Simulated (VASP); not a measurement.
# A VASP study of MgW (LDA): structure first, properties next, part 3 of 4

Aim: relax MgW, then compute properties on the relaxed cell. The cell is invented: it takes the structure of a Materials Project entry for MgZr (space group 187 there), with some of its atoms replaced by other elements, volume scaled by an estimate. It may not be a known or stable phase. Left out of this account: 1 further run (elastic: elastic constants of a metal on too coarse a mesh).

VASP 6.6.1, plane waves and PAW; the level of theory is named at each step.

So far. Step 3 (Second relaxation): It ends with forces that vanish by symmetry and a pressure of -0.01 GPa. The volume moved by only 0.05 %, so the volume is settled. Step 4 (Density, ELF and potential (LDA)): In this run the pressure is -0.01 GPa, small enough to go on. The relaxed cell has a = 2.790, c = 4.825 Å (conventional setting).

## (5) Band structure (LDA)

Level of this step: LDA; plane waves and PAW (W, Mg); invented cell (VASP).

The mesh alone shows little of the dispersion and can miss band extrema, so KPOINTS_OPT adds a path through the symmetry points after the self-consistent cycle.

INCAR

```
SYSTEM = MgW
PREC = Accurate
ENCUT = 400
EDIFF = 1E-06
NELM = 100
ISMEAR = -1
SIGMA = 0.05
LREAL = .FALSE.
ALGO = Normal
GGA = CA
LORBIT = 11
LWAVE = .FALSE.
LCHARG = .FALSE.
```

POSCAR

```
MgW
1.0
    2.7899567979     -0.0000000269      0.0000000000
   -1.3949779448      2.4161732959      0.0000000000
    0.0000000000      0.0000000000      4.8253086867
W Mg
1 1
Direct
    0.6666666700      0.3333333300      0.5000000000
    0.0000000000      0.0000000000      0.0000000000
```

KPOINTS

```
Automatic mesh
0
Gamma
11 11 6
0 0 0
```

KPOINTS_OPT

```
Line mode
16
Line-mode
Reciprocal
  0.00000000   0.00000000   0.00000000 GAMMA
  0.50000000   0.00000000   0.00000000 M

  0.50000000   0.00000000   0.00000000 M
  0.33333333   0.33333333   0.00000000 K

  0.33333333   0.33333333   0.00000000 K
  0.00000000   0.00000000   0.00000000 GAMMA

  0.00000000   0.00000000   0.00000000 GAMMA
  0.00000000   0.00000000   0.50000000 A

  0.00000000   0.00000000   0.50000000 A
  0.50000000   0.00000000   0.50000000 L

  0.50000000   0.00000000   0.50000000 L
  0.33333333   0.33333333   0.50000000 H

  0.33333333   0.33333333   0.50000000 H
  0.00000000   0.00000000   0.50000000 A

  0.50000000   0.00000000   0.50000000 L
  0.50000000   0.00000000   0.00000000 M

  0.33333333   0.33333333   0.00000000 K
  0.33333333   0.33333333   0.50000000 H
```

PAW data sets: W and Mg (LDA family, release 64).

Started as:

```bash
$ mpirun -np 1 vasp_std
```

Output:

```text
[... set-up lines as in an earlier step ...]
 entering main loop
       N       E                     dE             d eps       ncg     rms          rms(c)
[... 12 cycles as in an earlier step ...]
   1 F= -.15011273E+02 E0= -.15004170E+02  d E =-.142054E-01
 Start KPOINTS_OPT (optional k-point list driver)
k-point batch [1-64\144]
       N       E                     dE             ncg
DAV:   1     0.257616327042E+04   -0.92257E+04     1112
DAV:   2     0.129546239743E+04   -0.12807E+04     1560
DAV:   3     0.127915802610E+04   -0.16304E+02     1104
DAV:   4     0.127909371728E+04   -0.64309E-01     1424
DAV:   5     0.127909355236E+04   -0.16491E-03     1080
DAV:   6     0.127909355072E+04   -0.16471E-05     1336
DAV:   7     0.127909355070E+04   -0.15486E-07      928
[...]
k-point batch [129-144\144]
       N       E                     dE             ncg
DAV:   1     0.144863271935E+05   -0.45395E+04      280
DAV:   2     0.141664557734E+05   -0.31987E+03      352
DAV:   3     0.141592774383E+05   -0.71783E+01      280
DAV:   4     0.141592322363E+05   -0.45202E-01      480
DAV:   5     0.141592322322E+05   -0.40395E-05      264
DAV:   6     0.141592322322E+05   -0.12520E-07      464
```

Elapsed: 42 s, on 1 MPI rank of AMD EPYC 7R43, shared host; peak memory 0.11 GiB.

From OUTCAR (step 5):

```text
   NELECT =       8.0000    total number of electrons

 E-fermi :   5.4723

[... 20 parts as in an earlier step ...]

[... 2 further parts left out ...]
```

Spin-orbit coupling is off here; with elements this heavy it splits and shifts levels by tenths of an eV or more.

Electronic bands along the path, in eV, zero at the Fermi level; # counts the bands kept:

```csv
point,#1,#2,#3,#4,#5,#6
Γ,-8.45,-4.48,-1.09,0.00,0.00,3.02
0.47 of the way,-6.80,-3.10,-2.14,-0.97,1.97,2.38
M,-4.59,-3.21,-2.21,-0.68,1.70,4.75
0.53 of the way,-3.48,-2.76,-1.83,-0.86,0.02,3.41
K,-1.74,-1.72,-1.64,-1.59,-1.58,2.77
0.53 of the way,-6.28,-2.38,-2.29,-1.70,1.79,2.77
Γ,-8.45,-4.48,-1.09,0.00,0.00,3.02
0.47 of the way,-8.04,-4.94,-1.79,0.00,0.00,2.99
A,-7.11,-6.04,-2.28,0.00,0.00,2.96
0.47 of the way,-5.20,-5.16,-1.73,-0.71,0.59,1.97
L,-4.37,-3.94,-0.33,-0.27,1.42,1.63
0.47 of the way,-3.57,-3.43,-0.67,-0.10,0.49,1.17
H,-2.36,-2.20,-1.34,-1.12,0.12,1.28
0.47 of the way,-4.61,-3.92,-1.88,-0.74,0.37,1.23
A,-7.11,-6.04,-2.28,0.00,0.00,2.96
jump to L,-4.37,-3.94,-0.33,-0.27,1.42,1.63
0.53 of the way,-4.49,-3.60,-1.82,0.17,1.67,2.37
M,-4.59,-3.21,-2.21,-0.68,1.70,4.75
jump to K,-1.74,-1.72,-1.64,-1.59,-1.58,2.77
0.47 of the way,-2.10,-2.01,-1.42,-1.25,-1.22,3.41
H,-2.36,-2.20,-1.34,-1.12,0.12,1.28
```

Of the projections kept (W, Mg), the largest for each band there; the rest of the weight can lie on other orbitals:

```csv
point,#1,#2,#3,#4,#5,#6
Γ,W 0.80,W 0.91,W 0.73,W 1.00,W 1.00,W 1.00
M,W 0.97,W 0.96,W 0.86,W 0.61,W 0.99,W 0.71
K,W 0.95,W 0.84,W 0.98,W 0.95,W 0.94,W 0.61
Γ,W 0.80,W 0.91,W 0.73,W 1.00,W 1.00,W 1.00
A,W 0.96,Mg 0.66,W 0.95,W 1.00,W 1.00,W 0.99
L,W 0.99,W 0.90,Mg 0.62,W 0.97,W 0.89,W 0.99
```

The electronic bands as a text plot (rows in eV, shown from -8.0 to 4.9 only):

```
    4.6 |      ***
    4.1 |         *                                         *
    3.6 |     *    *    **
    3.0 |**         ****  *  *******                    *  * ***
    2.5 |  ***              *                          *
    2.0 |   * ***         **        * ****           *     **
    1.4 |        *                   *    *** ***   * *  **     *
    0.9 |  *      *      *  *        *   *  **   * * **
    0.3 | *             *    *      * ***    * ******  * **
   -0.2 |**   **   *   *     ********  ********   **   **  *    *
   -0.7 |  ***  *****  *    *        **  *   *  **    *  *  *  *
   -1.3 |**         *** ** * ***              ** *  **       ****
   -1.8 |  *      *****   ***   **  *****      ****** *   ** **
   -2.4 |   **  **  *  ****       **          **       **   *  **
   -2.9 |   ****  ***  *   *                  * * *
   -3.4 |  *    ** *        *                *   * *       **
   -4.0 | *       *                      ****     *      **
   -4.5 |*      **      *    ***        ****       **    ****
   -5.0 |      *         *      **    **            **
   -5.6 |     *                      *                *
   -6.1 |    *            *       ****                ***
   -6.7 |   *              *        *                  *
   -7.2 |                         **                    *
   -7.7 |  *                *    *
         Γ       M   K        Γ   A        L   H       A|L M|K  H
```

There is no gap at this level.

## (6) Total and projected DOS (LDA)

Here the states are counted by energy and projected on the atoms. The mesh is finer than in the run before.

INCAR, as its differences from that of step 5:

```diff
@@ -5,3 +5,3 @@
 NELM = 100
-ISMEAR = -1
+ISMEAR = -5
 SIGMA = 0.05
@@ -13 +13,2 @@
 LCHARG = .FALSE.
+NEDOS = 2001
```

POSCAR is that of step 5.

KPOINTS

```
Automatic mesh
0
Gamma
16 16 8
0 0 0
```

Started as:

```bash
$ mpirun -np 1 vasp_std
```

Output:

```text
[... set-up lines as in an earlier step ...]
 entering main loop
       N       E                     dE             d eps       ncg     rms          rms(c)
DAV:   1     0.457713822773E+01    0.45771E+01   -0.31378E+03  2456   0.655E+02
DAV:   2    -0.154734556926E+02   -0.20051E+02   -0.19702E+02  3808   0.112E+02
DAV:   3    -0.157581253587E+02   -0.28467E+00   -0.28046E+00  2576   0.147E+01
DAV:   4    -0.157591713487E+02   -0.10460E-02   -0.10368E-02  3624   0.840E-01
DAV:   5    -0.157591722081E+02   -0.85937E-06   -0.85785E-06  2584   0.187E-02    0.167E+01
DAV:   6    -0.151856067544E+02    0.57357E+00   -0.10819E+00  3160   0.632E+00    0.746E+00
DAV:   7    -0.150129507478E+02    0.17266E+00   -0.33573E-01  2632   0.363E+00    0.145E+00
DAV:   8    -0.150045334772E+02    0.84173E-02   -0.20256E-02  3368   0.109E+00    0.209E-01
DAV:   9    -0.150031762386E+02    0.13572E-02   -0.24499E-03  2720   0.271E-01    0.542E-02
DAV:  10    -0.150031772637E+02   -0.10252E-05   -0.24073E-04  3048   0.993E-02    0.261E-02
DAV:  11    -0.150031799692E+02   -0.27055E-05   -0.11058E-05  2800   0.196E-02    0.286E-03
DAV:  12    -0.150031819427E+02   -0.19735E-05   -0.29504E-07  1472   0.479E-03    0.153E-03
DAV:  13    -0.150031815614E+02    0.38135E-06   -0.27919E-08  1224   0.144E-03
   1 F= -.15003182E+02 E0= -.15003182E+02  d E =0.000000E+00
 -----------------------------------------------------------------------------
|                                                                             |
|           W    W    AA    RRRRR   N    N  II  N    N   GGGG   !!!           |
|           W    W   A  A   R    R  NN   N  II  NN   N  G    G  !!!           |
|           W    W  A    A  R    R  N N  N  II  N N  N  G       !!!           |
|           W WW W  AAAAAA  RRRRR   N  N N  II  N  N N  G  GGG   !            |
|           WW  WW  A    A  R   R   N   NN  II  N   NN  G    G                |
|           W    W  A    A  R    R  N    N  II  N    N   GGGG   !!!           |
|                                                                             |
|     Tetrahedron method does not include variations of the Fermi             |
|     occupations, so forces and stress will be inaccurate. We suggest        |
|     using a different smearing scheme ISMEAR = 1 or 2 for metals in         |
|     relaxations.                                                            |
|                                                                             |
 -----------------------------------------------------------------------------
```

Run time: 53 s. Hardware: 1 MPI rank; peak memory 0.12 GiB.

From OUTCAR (step 6):

```text
   k-points           NKPTS =    150   k-points in BZ     NKDIM =    150   number of bands    NBANDS=      8

   NELECT =       8.0000    total number of electrons

 E-fermi :   5.4570

 k-point     1 :       0.0000    0.0000    0.0000
  band No.  band energies     occupation
      1      -2.9727      2.00000
      2       0.9993      2.00000
      3       4.3802      2.00000
      4       5.4892      1.54369
      5       5.4892      0.00000
      6       8.4925      0.00000
      7       8.4925      0.00000
      8       9.4074      0.00000

  Total        0.1496377      0.1496377     -0.1876059      0.0000000      0.0000000      0.0000000
  in kB        7.3705669      7.3705658     -9.2407309      0.0000013      0.0000000      0.0000000
  external PRESSURE =       1.8334673 kB  Pullay stress =       0.0000000 kB

 POSITION                                       TOTAL-FORCE (eV/Angst)
 -----------------------------------------------------------------------------------
      1.39498      0.80539      2.41265         0.000000      0.000000      0.000000
      0.00000      0.00000      0.00000        -0.000000      0.000000      0.000000
 -----------------------------------------------------------------------------------
    total drift:                               -0.000000     -0.000000     -0.000000

  FREE ENERGIE OF THE ION-ELECTRON SYSTEM (eV)
  ---------------------------------------------------
  free  energy   TOTEN  =       -15.0031815614 eV

  energy  without entropy=      -15.0031815614  energy(sigma->0) =      -15.00318156

[... 6 parts as in an earlier step ...]

[... 10 further parts left out ...]
```

With tetrahedra the forces and stress of a metal are not exact derivatives of the energy.

This step gave:

| Property | Result |
| --- | --- |
| SCF cycles | 13 |
| irreducible k-points | 150 |
| free energy (TOTEN) | -15.00 eV |
| Fermi energy | 5.457 eV |
| pressure | 0.1833 GPa |
| DOS at the Fermi level | 1.401 states/eV/cell |

The density of states has structure finer than the step of the table below, so its rows give means over 0.5 eV, whole bins alone (the curve runs from -9.3 to 3.94 eV). Peaks (eV: height): total -3.17: 1.62, -1.75: 3.34, -0.81: 2.09, 1.65: 2.01; W d -1.75: 2.10, -0.85: 1.44, 1.65: 1.53, 2.68: 1.09; W p -1.75: 0.218, -1.51: 0.124, -0.15: 0.241, 1.12: 0.106; W s -4.31: 0.235, -1.75: 0.0687, 3.28: 0.0461.

States under -9.3 eV and over 3.9 eV are left out. Table of density of states by energy, zero at the Fermi level; means over each step; values in states/eV/cell:

```csv
energy (eV),total,W d,W p,W s
-9.0,0,0,0,0
-8.5,0.00980,1.3e-5,4.2e-5,0.00422
-8.0,0.0982,2.5e-4,0.00150,0.0411
-7.5,0.165,0.00147,0.00465,0.0666
-7.0,0.229,0.00461,0.00892,0.0914
-6.5,0.255,0.00812,0.0133,0.0921
-6.0,0.299,0.0159,0.0193,0.0907
-5.5,0.432,0.0397,0.0327,0.0963
-5.0,0.592,0.102,0.0436,0.110
-4.5,1.06,0.396,0.0545,0.189
-4.0,1.24,0.565,0.0624,0.171
-3.5,1.41,0.760,0.0657,0.128
-3.0,1.36,0.827,0.0632,0.0854
-2.5,1.17,0.742,0.0604,0.0378
-2.0,2.12,1.36,0.135,0.0404
-1.5,1.39,0.805,0.110,0.0448
-1.0,1.57,1.06,0.143,0.0379
-0.5,1.76,1.06,0.222,0.0281
0.0,1.51,0.816,0.207,0.0259
0.5,1.15,0.724,0.106,0.00889
1.0,1.21,0.810,0.0857,0.00567
1.5,1.50,1.08,0.0417,0.0110
2.0,1.41,1.07,0.0344,0.0141
2.5,1.29,0.982,0.0334,0.0173
3.0,1.35,0.830,0.0540,0.0319
3.5,0.715,0.378,0.0510,0.0230
```

The finer mesh and the other smearing move the Fermi level by -0.02 eV from the 11×11×6 run, a small shift, which tests the Fermi level alone. Of the states within 0.3 eV of the Fermi level, the largest shares in the PAW spheres are W d 54 % and W p 14 %. The rest lies in smaller channels or between the spheres.

## (7) Core levels (LDA)

ICORELEVEL = 1 prints the core eigenvalues in the potential of the ground state.

INCAR, as its differences from that of step 6:

```diff
@@ -5,3 +5,3 @@
 NELM = 100
-ISMEAR = -5
+ISMEAR = -1
 SIGMA = 0.05
@@ -13,2 +13,2 @@
 LCHARG = .FALSE.
-NEDOS = 2001
+ICORELEVEL = 1
```

POSCAR is that of step 6.

KPOINTS

```
Automatic mesh
0
Gamma
11 11 6
0 0 0
```

Started as:

```bash
$ mpirun -np 1 vasp_std
```

Output:

```text
[... set-up lines as in an earlier step ...]
 entering main loop
       N       E                     dE             d eps       ncg     rms          rms(c)
[... 12 cycles as in an earlier step ...]
   1 F= -.15011273E+02 E0= -.15004170E+02  d E =-.142054E-01
```

It took 24 s on 1 MPI rank; peak memory 0.09 GiB.

OUTCAR, selected parts (step 7):

```text
   NELECT =       8.0000    total number of electrons

 the core state eigenenergies are
   1-  1s -68979.8686  2s -11909.6337  2p -10430.0731  3s  -2735.6119  3p  -2296.5122
       3d  -1789.6310  4s   -554.8428  4p   -410.4498  4d   -226.9489  4f    -22.7719
       5s    -67.7796  5p    -32.2025
   2-  1s  -1240.3846  2s    -68.4615  2p    -35.9293

 E-fermi :   5.4723

[... 19 parts as in an earlier step ...]

[... 2 further parts left out ...]
```

These are scalar-relativistic Kohn-Sham levels of the ground state, with no core hole, so they are not binding energies.

This step gave:

```yaml
scf_cycles: 12
irreducible_k_points: 64
free_energy_toten: -15.01 eV
fermi_energy: 5.472 eV
pressure: -0.009739 GPa
```

Kohn-Sham core levels, initial state. Core levels, by row:

```csv
atom,shell,level below the Fermi level (eV)
W1,1s,68985
W1,2s,11915
W1,2p,10436
W1,3s,2741
W1,3p,2302
W1,3d,1795
W1,4s,560.3
W1,4p,415.9
W1,4d,232.4
W1,4f,28.24
W1,5s,73.25
W1,5p,37.67
Mg2,1s,1246
Mg2,2s,73.93
Mg2,2p,41.4
```

## (8) Electric field gradients (LDA)

Field gradients probe how far the charge around each nucleus departs from cubic symmetry; LASPH keeps the non-spherical terms inside the spheres.

INCAR, as its differences from that of step 7:

```diff
@@ -3,3 +3,3 @@
 ENCUT = 400
-EDIFF = 1E-06
+EDIFF = 1E-07
 NELM = 100
@@ -13,2 +13,3 @@
 LCHARG = .FALSE.
-ICORELEVEL = 1
+LEFG = .TRUE.
+LASPH = .TRUE.
```

POSCAR is that of step 7.

KPOINTS is that of step 7.

Started as:

```bash
$ mpirun -np 1 vasp_std
```

Output:

```text
[... set-up lines as in an earlier step ...]
 entering main loop
       N       E                     dE             d eps       ncg     rms          rms(c)
DAV:   1     0.435969705023E+01    0.43597E+01   -0.31243E+03  1088   0.653E+02
[... 4 cycles as in an earlier step ...]
DAV:   6    -0.151890848066E+02    0.57701E+00   -0.10833E+00  1312   0.632E+00    0.745E+00
DAV:   7    -0.150205555265E+02    0.16853E+00   -0.31378E-01  1128   0.358E+00    0.140E+00
DAV:   8    -0.150124780553E+02    0.80775E-02   -0.15960E-02  1432   0.974E-01    0.197E-01
DAV:   9    -0.150113481332E+02    0.11299E-02   -0.24745E-03  1136   0.270E-01    0.520E-02
DAV:  10    -0.150113018857E+02    0.46248E-04   -0.30341E-04  1296   0.109E-01    0.380E-02
DAV:  11    -0.150112951497E+02    0.67360E-05   -0.46673E-05  1312   0.341E-02    0.333E-03
DAV:  12    -0.150112949602E+02    0.18945E-06   -0.11357E-06  1088   0.741E-03    0.169E-03
DAV:  13    -0.150112949316E+02    0.28609E-07   -0.62462E-08   584   0.199E-03
ion   1
     0.0000000     0.0000100     0.0000000    -2.3202661    -0.0000000     0.0000042
     0.0000661     0.0000100     0.0000000    -2.3202661    -0.0000000     0.0000042
     0.0000910     0.0000100     0.0000000    -2.3202661    -0.0000000     0.0000042
     0.0001253     0.0000100     0.0000000    -2.3202661    -0.0000000     0.0000042
     0.0001726     0.0000100     0.0000000    -2.3202662    -0.0000000     0.0000042

     0.0000000     0.0003735     0.0000000  -281.5492919    -0.0000000     0.0001560
     0.0000661     0.0003733     0.0000000  -281.3081249    -0.0000000     0.0001560
     0.0000910     0.0003732     0.0000000  -281.1929285    -0.0000000     0.0001559
     0.0001253     0.0003731     0.0000000  -281.0172005    -0.0000000     0.0001558
     0.0001726     0.0003728     0.0000000  -280.7502853    -0.0000000     0.0001557

ion   2
     0.0000000     0.0000003    -0.0000000     0.5832524    -0.0000000     0.0000001
     0.0000337     0.0000003    -0.0000000     0.5832524    -0.0000000     0.0000001
     0.0000464     0.0000003    -0.0000000     0.5832524    -0.0000000     0.0000001
     0.0000638     0.0000003    -0.0000000     0.5832524    -0.0000000     0.0000001
     0.0000879     0.0000003    -0.0000000     0.5832524    -0.0000000     0.0000001

     0.0000000     0.0000122     0.0000000    11.1066645     0.0000000     0.0000051
     0.0000337     0.0000122     0.0000000    11.1066529     0.0000000     0.0000051
     0.0000464     0.0000122     0.0000000    11.1066456     0.0000000     0.0000051
     0.0000638     0.0000122     0.0000000    11.1066334     0.0000000     0.0000051
     0.0000879     0.0000122     0.0000000    11.1066130     0.0000000     0.0000051

   1 F= -.15011295E+02 E0= -.15004192E+02  d E =-.142055E-01
```

The job ended after 18 s (1 MPI rank; peak memory 0.1 GiB).

OUTCAR, selected parts (step 8):

```text
   NELECT =       8.0000    total number of electrons

 E-fermi :   5.4723

 k-point     1 :       0.0000    0.0000    0.0000
  band No.  band energies     occupation
      1      -2.9749      2.00000
      2       0.9908      2.00000
      3       4.3830      2.00000
      4       5.4702      1.02093
      5       5.4702      1.02088
      6       8.4918      0.00000
      7       8.4918      0.00000
      8       9.4166      0.00000

  Total       -0.0016509     -0.0016509     -0.0004754     -0.0000000      0.0000000      0.0000000
  in kB       -0.0813180     -0.0813180     -0.0234174     -0.0000000      0.0000000      0.0000000
  external PRESSURE =      -0.0620178 kB  Pullay stress =       0.0000000 kB

 POSITION                                       TOTAL-FORCE (eV/Angst)
 -----------------------------------------------------------------------------------
      1.39498      0.80539      2.41265        -0.000000     -0.000000      0.000000
      0.00000      0.00000      0.00000         0.000000      0.000000      0.000000
 -----------------------------------------------------------------------------------
    total drift:                               -0.000000     -0.000000     -0.000000

  FREE ENERGIE OF THE ION-ELECTRON SYSTEM (eV)
  ---------------------------------------------------
  free  energy   TOTEN  =       -15.0112949316 eV

  energy  without entropy=      -14.9970894246  energy(sigma->0) =      -15.00419218

 Electric field gradients after diagonalization (V/A^2)
 (convention: |V_zz| > |V_xx| > |V_yy|)
----------------------------------------------------------------------
 ion       V_xx      V_yy      V_zz     asymmetry (V_yy - V_xx)/ V_zz
----------------------------------------------------------------------
   1    -176.785  -176.784   353.569       0.000
   2       7.535     7.535   -15.070       0.000
----------------------------------------------------------------------

[... 9 parts as in an earlier step ...]

[... 8 further parts left out ...]
```

This step gave:

```
SCF cycles : 13
pressure   : -0.006202 GPa
```

Electric field gradients, by row:

```csv
atom,Vxx (V/Å²),Vyy (V/Å²),Vzz (V/Å²),asymmetry
W1,-176.8,-176.8,353.6,0
Mg2,7.535,7.535,-15.07,0
```

The largest gradient, 353.57 V/Å², sits on W1; the stable nuclei of W have no quadrupole moment in their ground state, so NMR and NQR don't see it.

(Part 3 of 4 ends here.)

[Lines on the potential files, build, host, timing and source positions are cut from VASP's logs without a mark.]

[Logs are printed without paths, hosts, clocks, repeated set-up lines and the standing remarks that a program may print on its own settings, such as how far it seeks lower states.]

[Hosts, paths, dates, database ids (printed as entryN), source tags and the programs' standing remarks are cut or masked in the printed files.]

[A measured line is paired with the nearest computed mode of its activity, which favours agreement.]

[In band tables of VASP the shares of atoms and orbitals are scaled to a sum of 1 inside the atoms' spheres.]
